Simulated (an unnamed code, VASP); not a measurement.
# Li2O (Li2O(111) slab) in two plane-wave programs

Aim: how closely do two programs agree when they are given the same cell, functional and k mesh? The cell is taken from a series of runs on this material, whose earlier steps may have relaxed, scaled, displaced or heated it; both programs get it as it stands.

Calculated with the unnamed code; plane waves, with VASP 6.6.1 beside it; HSE06.

## 1. The starting structure

The cell holds 81 atoms: 27 O and 54 Li. Cell: a = 9.779 Å, b = 9.779 Å, c = 18.654 Å, α = 90.0°, β = 90.0°, γ = 120.0°. It derives from Li2O (fluorite-type). As first built, before any earlier steps moved the atoms or strained the cell (in the runner's words): fluorite-type Li2O (a = 4.61 A), (111) slab of 3 repeat layers, 3 x 3 surface cells; atoms within 2.4 A of the bottom held; every coordinate displaced by a Gaussian of 0.03 A. Vacuum lies along c.

## 2. VASP: single point, HSE06

A single point takes one fixed geometry, so differences don't come from the geometry; what else differs is listed under the comparison.

Lines of VASP's logs that name or quote its potential files are left out.

The run reads the wave functions of an earlier VASP run, which isn't shown here.

INCAR reads:

```
SYSTEM = Li2O
PREC = Accurate
ENCUT = 650
EDIFF = 1E-06
NELM = 100
ISMEAR = -1
SIGMA = 0.05
LREAL = Auto
ALGO = Normal
LHFCALC = .TRUE.
AEXX = 0.25
GGA = PE
HFSCREEN = 0.208
LASPH = .TRUE.
NBANDS = 218
PRECFOCK = Fast
LORBIT = 11
LWAVE = .FALSE.
LCHARG = .FALSE.
ISIF = 2
```

POSCAR reads:

```
Li2O
1.0
    9.7792870000      0.0000000000      0.0000000000
   -4.8896430000      8.4691110000      0.0000000000
    0.0000000000      0.0000000000     18.6539620000
O Li
27 54
Direct
    0.6681940000      0.0063610000      0.3570960000
    0.4444070000      0.8900650000      0.5007050000
    0.2221860000      0.7783160000      0.6444980000
    0.6697660000      0.6683860000      0.3574110000
    0.4446760000      0.5570950000      0.5012370000
    0.2220500000      0.4450560000      0.6444510000
    0.9963790000      0.0014060000      0.3576280000
    0.7772230000      0.8883310000      0.5009420000
    0.5555010000      0.7783280000      0.6446780000
    0.6655620000      0.3408250000      0.3588270000
    0.4443470000      0.2227900000      0.5013820000
    0.2220070000      0.1113490000      0.6446470000
    0.0040090000      0.6673720000      0.3536350000
    0.7790100000      0.5563940000      0.5008820000
    0.5556620000      0.4449340000      0.6446320000
    0.3370390000      0.0011660000      0.3568930000
    0.1115040000      0.8889360000      0.5001130000
    0.8890850000      0.7782410000      0.6445920000
    0.9954680000      0.3293560000      0.3587000000
    0.7772070000      0.2221910000      0.5011170000
    0.5555880000      0.1115640000      0.6448050000
    0.3329960000      0.6711790000      0.3556710000
    0.1108850000      0.5568460000      0.5003200000
    0.8891040000      0.4449670000      0.6446090000
    0.3375280000      0.3384890000      0.3593370000
    0.1110720000      0.2221540000      0.5013280000
    0.8887940000      0.1114500000      0.6446620000
    0.2152870000      0.7758340000      0.3201280000
    0.4417760000      0.8929140000      0.3911890000
    0.9996660000      0.6676120000      0.4652750000
    0.2221820000      0.7787040000      0.5363860000
    0.4445210000      0.8893690000      0.6084700000
    0.3333540000      0.6671060000      0.6775920000
    0.2253250000      0.4471110000      0.3210200000
    0.4444850000      0.5579720000      0.3957450000
    0.9980530000      0.3323910000      0.4645800000
    0.2215410000      0.4455770000      0.5361750000
    0.4443820000      0.5562280000      0.6083290000
    0.3331230000      0.3339700000      0.6775700000
    0.5596070000      0.7821360000      0.3234170000
    0.7762470000      0.8843060000      0.3930090000
    0.3333300000      0.6702340000      0.4646720000
    0.5558150000      0.7786220000      0.5362290000
    0.7774040000      0.8890890000      0.6085380000
    0.6664720000      0.6669900000      0.6776310000
    0.2232480000      0.1102370000      0.3211430000
    0.4436930000      0.2256210000      0.3935760000
    0.9982080000      0.9980490000      0.4646540000
    0.2215010000      0.1112410000      0.5363980000
    0.4441700000      0.2226260000      0.6086210000
    0.3336740000      0.0005700000      0.6777410000
    0.5598730000      0.4422500000      0.3215740000
    0.7766570000      0.5524380000      0.3925730000
    0.3342170000      0.3351540000      0.4662600000
    0.5563870000      0.4449230000      0.5367170000
    0.7782580000      0.5560360000      0.6086910000
    0.6666830000      0.3336250000      0.6776280000
    0.8904140000      0.7701700000      0.3185460000
    0.1167740000      0.8892540000      0.3922360000
    0.6682860000      0.6664150000      0.4654490000
    0.8890770000      0.7782050000      0.5367840000
    0.1113230000      0.8894700000      0.6087590000
    0.0001320000      0.6670620000      0.6777370000
    0.5568580000      0.1070470000      0.3231520000
    0.7763220000      0.2195140000      0.3910270000
    0.3353820000      0.0023620000      0.4658750000
    0.5564400000      0.1119560000      0.5367820000
    0.7780010000      0.2227030000      0.6085390000
    0.6666110000      0.0005020000      0.6777250000
    0.8927040000      0.4503060000      0.3198370000
    0.1102540000      0.5572980000      0.3930520000
    0.6670700000      0.3332430000      0.4651430000
    0.8889270000      0.4445590000      0.5363120000
    0.1110370000      0.5563310000      0.6084530000
    0.0001530000      0.3338220000      0.6775680000
    0.8934290000      0.1167180000      0.3197570000
    0.1120600000      0.2193980000      0.3952140000
    0.6665800000      0.0008140000      0.4645500000
    0.8884200000      0.1109900000      0.5363470000
    0.1110200000      0.2227570000      0.6082950000
    0.9998110000      0.0006510000      0.6775930000
```

KPOINTS reads:

```
Automatic mesh
0
Gamma
1 1 1
0 0 0
```

PAW data sets: O and Li_sv (PBE family, release 64).

On the command line:

```
> export OMP_NUM_THREADS=3
> mpirun -np 1 vasp_gam
```

Log:

```text
[banner, memory and clock lines left out]
running    1 mpi-ranks, on    1 nodes
[...]
Offloading initialized ...    1 GPUs detected
[...]
LDA part: xc-table for (Slater+PW92), standard interpolation
 found WAVECAR, reading the header
 POSCAR, INCAR and KPOINTS ok, starting setup
[...]
reading WAVECAR
 the WAVECAR file was read successfully
 initial charge from wavefunction
 entering main loop
       N       E                     dE             d eps       ncg     rms          rms(c)
DAV:   1    -0.444306685431E+03   -0.44431E+03   -0.85909E+00   536   0.896E+00    0.176E+00
DAV:   2    -0.444456483979E+03   -0.14980E+00   -0.13711E+00   632   0.174E+00    0.123E+00
DAV:   3    -0.444413565487E+03    0.42918E-01   -0.10724E-01   568   0.673E-01    0.789E-01
DAV:   4    -0.444404259691E+03    0.93058E-02   -0.24861E-02   624   0.250E-01    0.562E-01
[...]
DAV:  93    -0.444393101895E+03   -0.11527E-05   -0.21627E-09   312   0.908E-05    0.268E-04
DAV:  94    -0.444393102954E+03   -0.10590E-05   -0.19720E-09   328   0.862E-05    0.254E-04
DAV:  95    -0.444393103927E+03   -0.97269E-06   -0.17867E-09   320   0.818E-05
   1 F= -.44439310E+03 E0= -.44439310E+03  d E =-.730222E-10
```

Hardware: 1 × NVIDIA H100 80GB HBM3 (shared with other runs) with 1 MPI rank × 3 threads of AMD EPYC 7R13 (Zen 3), shared host.

Parts of OUTCAR (step 2):

```text
  Total      -29.6007545    -29.3415368    -13.2293053      0.1762633      0.2263599      0.5665701
  in kB      -30.6970937    -30.4282752    -13.7192862      0.1827917      0.2347437      0.5875544
  external PRESSURE =     -24.9482184 kB  Pullay stress =       0.0000000 kB

 POSITION                                       TOTAL-FORCE (eV/Angst)
 -----------------------------------------------------------------------------------
      6.50336      0.05387      6.66126         0.054405     -0.411383     -0.180214
     -0.00612      7.53806      9.34013        -0.005469      0.000363     -0.003519
     -1.63287      6.59164     12.02244        -0.001585      0.000128     -0.051002
      3.28167      5.66064      6.66713        -0.058896     -0.042545     -0.161924
      1.62462      4.71810      9.35006        -0.002980      0.005786     -0.002364
     -0.00467      3.76923     12.02156        -0.000500      0.006945     -0.049709
      9.73700      0.01191      6.67118         0.562796     -0.097341     -0.292762
      3.25707      7.52337      9.34455         0.000933     -0.001913      0.010426
      1.62666      6.59175     12.02580        -0.000182     -0.003596     -0.048183
[...]
-3.22401      5.65205      6.59669        -0.266211     -0.021734      0.044430
      4.89759      4.71216      9.34343         0.001821      0.004341      0.002308
      3.25841      3.76820     12.02494         0.000122      0.006234     -0.053236
      3.29030      0.00987      6.65747        -0.405179      0.074617     -0.175832
[...]
-----------------------------------------------------------------------------------
    total drift:                               -0.017191     -0.006026     -0.012058

  FREE ENERGIE OF THE ION-ELECTRON SYSTEM (eV)
  ---------------------------------------------------
  free  energy   TOTEN  =      -444.3931039267 eV

  energy  without entropy=     -444.3931039267  energy(sigma->0) =     -444.39310393

[... 3 further parts left out ...]
[key lines of the parts left out:]
E-fermi :  -1.3485
```

## 3. The unnamed code: single point, HSE06

The unnamed code runs on its default PAW (the set named soft_2) files.

The same cell, functional, mesh and smearing now go to the unnamed code, which takes its cutoff from its data sets.

input.yaml reads:

```yaml
crystal:
  lattice:
    - [9.779286783809953, 0.0, 0.0]
    - [-4.889643391904979, 8.46911078567284, 0.0]
    - [0.0, 0.0, 18.653961852410436]
  atoms:
    - { symbol: O, position: [0.6681941417312535, 0.006361218336846549, 0.35709611254923307] }
    - { symbol: Li, position: [0.21528655226941432, 0.775833672275338, 0.32012789405402553] }
    - { symbol: Li, position: [0.4417757389443691, 0.892914080373863, 0.39118924594576676] }
    - { symbol: O, position: [0.44440656559026986, 0.8900650730443749, 0.5007047179455739] }
    - { symbol: Li, position: [-0.00033409276498074376, 0.667611556391227, 0.4652749880455469] }
    - { symbol: Li, position: [0.2221821190735415, 0.7787041659483112, 0.536385705767256] }
    - { symbol: O, position: [0.22218648506299724, 0.778316057121751, 0.6444984343706935] }
    - { symbol: Li, position: [0.44452104317483737, 0.8893691943595495, 0.6084703518742174] }
    - { symbol: Li, position: [0.33335405003305624, 0.6671056560080519, 0.6775922210619252] }
    - { symbol: O, position: [0.6697658730738235, 0.6683863349181695, 0.35741142486908245] }
    - { symbol: Li, position: [0.22532501220501, 0.44711105247160227, 0.3210200778016949] }
    - { symbol: Li, position: [0.4444851866751353, 0.5579724371428555, 0.3957454216669409] }
    - { symbol: O, position: [0.4446760904878862, 0.5570950853888824, 0.5012371189508664] }
    - { symbol: Li, position: [-0.0019470230504271258, 0.3323912704085274, 0.4645803334492464] }
    - { symbol: Li, position: [0.22154098389622243, 0.4455771880491268, 0.5361749992701557] }
    - { symbol: O, position: [0.22204974085129536, 0.44505592602022087, 0.6444507867043973] }
    - { symbol: Li, position: [0.4443821807126432, 0.5562281272700603, 0.6083294335514322] }
    - { symbol: Li, position: [0.3331232778040804, 0.33397029203157147, 0.6775699971043735] }
    - { symbol: O, position: [0.9963790011899784, 0.0014063829611128116, 0.3576284437395112] }
    - { symbol: Li, position: [0.5596070644879604, 0.7821358365383057, 0.32341705019574013] }
    - { symbol: Li, position: [0.7762473033414086, 0.8843064545716862, 0.3930090771239026] }
    - { symbol: O, position: [0.7772227113882152, 0.8883311114893919, 0.5009423433040271] }
    - { symbol: Li, position: [0.3333298533250279, 0.6702339121395019, 0.4646717295698171] }
    - { symbol: Li, position: [0.5558151316023139, 0.778622319523702, 0.5362294148715678] }
    - { symbol: O, position: [0.5555009443879998, 0.7783284871970787, 0.6446781527839228] }
    - { symbol: Li, position: [0.7774035316962136, 0.8890887735298956, 0.608537792015346] }
    - { symbol: Li, position: [0.6664718365178858, 0.6669904133048856, 0.6776305519756973] }
    - { symbol: O, position: [0.6655619838579548, 0.34082508734163863, 0.3588265603654408] }
    - { symbol: Li, position: [0.22324770169835162, 0.11023705121441756, 0.32114290968160203] }
    - { symbol: Li, position: [0.4436931721123498, 0.22562126828075818, 0.39357611036015006] }
    - { symbol: O, position: [0.44434739003926144, 0.22279012470229295, 0.5013820880079342] }
    - { symbol: Li, position: [0.9982076850849759, 0.9980491286311369, 0.46465377957152487] }
    - { symbol: Li, position: [0.22150071717422656, 0.11124103226277313, 0.5363980351616874] }
    - { symbol: O, position: [0.22200745728371346, 0.11134887463890732, 0.6446465803248342] }
    - { symbol: Li, position: [0.44416982462537635, 0.2226262463069319, 0.6086210450252368] }
    - { symbol: Li, position: [0.33367358429557903, 0.0005696228589801353, 0.6777405482006685] }
    - { symbol: O, position: [0.004009220378378158, 0.6673716325818974, 0.353634744575088] }
    - { symbol: Li, position: [0.5598726059254512, 0.44225016825060603, 0.3215740780369863] }
    - { symbol: Li, position: [0.7766566886012307, 0.5524375818552089, 0.3925728793638585] }
    - { symbol: O, position: [0.7790101340262724, 0.5563936435157747, 0.5008818418677893] }
    - { symbol: Li, position: [0.3342169294925969, 0.3351542286553028, 0.46626033459779265] }
    - { symbol: Li, position: [0.5563866013980803, 0.4449229650936829, 0.5367169546852535] }
    - { symbol: O, position: [0.5556617675488668, 0.44493417610597485, 0.6446322812687763] }
    - { symbol: Li, position: [0.7782577855263145, 0.5560362984627254, 0.608691031718102] }
    - { symbol: Li, position: [0.6666830382858185, 0.3336248944734222, 0.6776277344218452] }
    - { symbol: O, position: [0.3370388630623805, 0.0011660125478157577, 0.35689315933209925] }
    - { symbol: Li, position: [0.8904141818915338, 0.7701698874199597, 0.31854627334322627] }
    - { symbol: Li, position: [0.11677354892967645, 0.889253782914617, 0.39223612432678434] }
    - { symbol: O, position: [0.1115041388948548, 0.8889359398212534, 0.5001134375836243] }
    - { symbol: Li, position: [0.6682860807051595, 0.6664146762361585, 0.4654492494557582] }
    - { symbol: Li, position: [0.8890767057039052, 0.7782052958667935, 0.5367835653279575] }
    - { symbol: O, position: [0.889084887155649, 0.7782407859209212, 0.6445921681820266] }
    - { symbol: Li, position: [0.11132305357943542, 0.8894698104740388, 0.6087591947144205] }
    - { symbol: Li, position: [1.0001322914402189, 0.6670622666201778, 0.6777373713159098] }
    - { symbol: O, position: [0.9954679740607455, 0.329355960771033, 0.35870039583522967] }
    - { symbol: Li, position: [0.5568579606192637, 0.10704659390213057, 0.32315175075499214] }
    - { symbol: Li, position: [0.7763215612426474, 0.21951443093929932, 0.39102662626650175] }
    - { symbol: O, position: [0.7772071641823792, 0.22219104092009803, 0.5011169397642817] }
    - { symbol: Li, position: [0.3353815199313379, 0.002362104001488537, 0.4658754773725669] }
    - { symbol: Li, position: [0.5564395022801882, 0.11195648116127573, 0.536781614701986] }
    - { symbol: O, position: [0.5555877955447, 0.1115639151960868, 0.6448046570209686] }
    - { symbol: Li, position: [0.7780012295393952, 0.22270271688004187, 0.6085386597042749] }
    - { symbol: Li, position: [0.6666106701530266, 0.0005017276255599988, 0.6777254284899715] }
    - { symbol: O, position: [0.3329962355979101, 0.6711785577634874, 0.3556712842292323] }
    - { symbol: Li, position: [0.8927038281875793, 0.450306458211963, 0.3198368764310253] }
    - { symbol: Li, position: [0.11025431908387498, 0.5572979208480998, 0.3930517109063082] }
    - { symbol: O, position: [0.11088546049938511, 0.5568459420875856, 0.5003196110792688] }
    - { symbol: Li, position: [0.6670697055536638, 0.3332426223426773, 0.4651434549358992] }
    - { symbol: Li, position: [0.8889272062588125, 0.4445591297088149, 0.5363115734916566] }
    - { symbol: O, position: [0.8891040014633506, 0.4449669964546065, 0.6446093272718529] }
    - { symbol: Li, position: [0.11103694906891494, 0.5563308907055368, 0.6084533712210819] }
    - { symbol: Li, position: [0.00015250802633703155, 0.33382238585198987, 0.677568428815185] }
    - { symbol: O, position: [0.33752751497477246, 0.3384892861281411, 0.3593369755005935] }
    - { symbol: Li, position: [0.8934293516652988, 0.11671828192879476, 0.31975715265651194] }
    - { symbol: Li, position: [0.11206005492245194, 0.2193980111231871, 0.3952142137035818] }
    - { symbol: O, position: [0.11107155206999834, 0.2221541340335328, 0.5013276624583991] }
    - { symbol: Li, position: [0.6665799348943312, 0.0008137331803528513, 0.46455035118500276] }
    - { symbol: Li, position: [0.8884201093685021, 0.11099032964374428, 0.5363465917162958] }
    - { symbol: O, position: [0.8887944764035921, 0.11145003595200922, 0.6446621054826601] }
    - { symbol: Li, position: [0.1110196203499848, 0.22275665395311078, 0.6082945248862176] }
    - { symbol: Li, position: [0.9998110523920877, 1.0006510675202296, 0.6775928178244918] }
kpoints:
  mp_grid:
    grid: [1, 1, 1]
hamiltonian:
  xc: hse06
  dispersion: none
scf:
  occupations:
    method: fermi_dirac
    width: 0.05
output:
  forces: true
  eigenvalues: true
```

On the command line:

```
> python relax_and_compare.py
```

This run, without the script's others, took 2 min on 4 threads of Arm Neoverse V2, shared host.

## 4. Comparison

Known differences besides the potentials themselves: exact exchange at q = 0 is treated differently, which shows on coarse meshes; VASP keeps PBE cores, the unnamed code makes them for the functional; VASP takes a coarser grid for exact exchange (PRECFOCK = Fast); the unnamed code takes its cutoff from its data sets, VASP runs at 650 eV. Total energies have different zeros and are not compared.

The two programs side by side:

```csv
quantity,unnamed code,VASP,difference
gap on the k mesh (eV),3.789,3.796,-0.007
```

Forces on 8 of the 81 atoms, those with the largest forces and the largest differences (eV/Å; atoms numbered as in POSCAR):

```csv
atom,"unnamed code x, y, z","VASP x, y, z"
O7,"0.559, -0.089, -0.291","0.563, -0.097, -0.293"
O10,"0.462, -0.452, -0.346","0.479, -0.475, -0.348"
O19,"0.160, 0.431, -0.402","0.168, 0.441, -0.403"
Li28,"0.413, 0.063, 0.231","0.422, 0.066, 0.210"
Li52,"-0.359, 0.227, 0.386","-0.371, 0.235, 0.368"
Li58,"-0.233, 0.261, 0.531","-0.237, 0.272, 0.513"
Li70,"0.000, -0.237, 0.443","-0.004, -0.246, 0.424"
Li76,"-0.017, -0.191, 0.538","-0.023, -0.198, 0.517"
```

The forces differ by 6.1 meV/Å r.m.s., which is 4.2 % of the r.m.s. force of 0.144 eV/Å (both taken over all components). A gap on the mesh is an upper bound, since the band edges may lie between its points. Where the cell holds vacuum, a pressure given here is an average over it and none of the material.

## 5. Summary of results

```
r.m.s. force difference (single point, HSE06) : 6.1 meV/Å
```

What this shows: The r.m.s. force difference is 6.1 meV/Å (single point, HSE06), within the 12 meV/Å picked in this series as the mark of a large difference. How closely two codes agree says nothing of how well the functional describes the real material.

[Lines on the potential files, build, host, timing and source positions are cut from VASP's logs without a mark.]

[Logs are printed without paths, hosts, clocks, repeated set-up lines and the standing remarks that a program may print on its own settings, such as how far it seeks lower states.]

[Hosts, paths, dates, database ids (printed as entryN), source tags and the programs' standing remarks are cut or masked in the printed files.]

[VASP runs that did not converge can be left out without a line of their own.]
